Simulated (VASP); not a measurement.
Crystal: TiCl2F.

```
CELL_PARAMETERS angstrom
4.45965 0.00000 0.00000
0.00000 4.45965 0.00000
0.00000 0.00000 3.73192
ATOMIC_POSITIONS crystal
Ti 0.00000 0.00000 0.00000
Cl 0.50000 0.00000 0.00000
Cl 0.00000 0.50000 0.00000
F 0.50000 0.50000 0.50000
```

The cell was built by a generator and needn't be a form met in nature.

* Program: VASP 6.6.1
* Task: relaxation of cell and atoms
* Functional: PBE
* Potentials or basis: VASP PAW PBE potentials, release 64 (Ti_sv, Cl, F)
* Cutoff: 520 eV
* k mesh: 4 × 4 × 4
* Occupations: gaussian, width 0.15 eV
* Spin: no spin polarisation

At the start: pressure 6.8 GPa; volume 18.56 Å³/atom.

Q: Where does the relaxation end?

A: Over 8 steps the energy falls by 39.7 meV/atom and the volume is 21.40 Å³/atom (+15.3 %); space group P4/mmm (No. 123, to 0.05 Å).

The path:
```csv
step,energy change (eV),largest force (eV/Å),pressure (GPa),volume (Å³)
1,0.0000,0.0000,6.82,74.22
2,-0.0890,0.0000,-2.51,83.01
3,-0.1295,0.0000,-0.01,79.63
4,-0.1293,0.0000,0.46,79.39
5,-0.1296,0.0000,0.52,79.49
6,-0.1355,0.0000,0.47,80.11
7,-0.1487,0.0000,0.30,81.95
8,-0.1588,0.0000,0.09,85.61
```

Final structure:
```
Ti Cl F
1.0
     4.57911    0.00000    0.00000
     0.00000    4.57911    0.00000
     0.00000    0.00000    4.08259
Ti Cl F
1 2 1
Cartesian
  4.5791 0.0000 4.0826
  2.2896 0.0000 4.0826
  0.0000 2.2896 0.0000
  2.2896 2.2896 2.0413
```

Caveat: the k mesh is coarse (spacing up to 0.42 Å⁻¹), so the values aren't converged; the volume moved by over 15 % at a fixed basis, so the end points are rough; an odd number of electrons without spin polarisation forces a metal; a magnetic or distorted state may lie lower; the relaxation stopped at a loose force limit of 0.08 eV/Å, so its end isn't a converged minimum.

The PBE cell relaxation behind this (4 atoms in its input) took 70 s of wall time on one MPI rank of Intel Xeon Platinum 8488C (Sapphire Rapids). The command was `mpirun -np 1 vasp_std > vasp.out`. The host was shared with other jobs, which can slow a run.
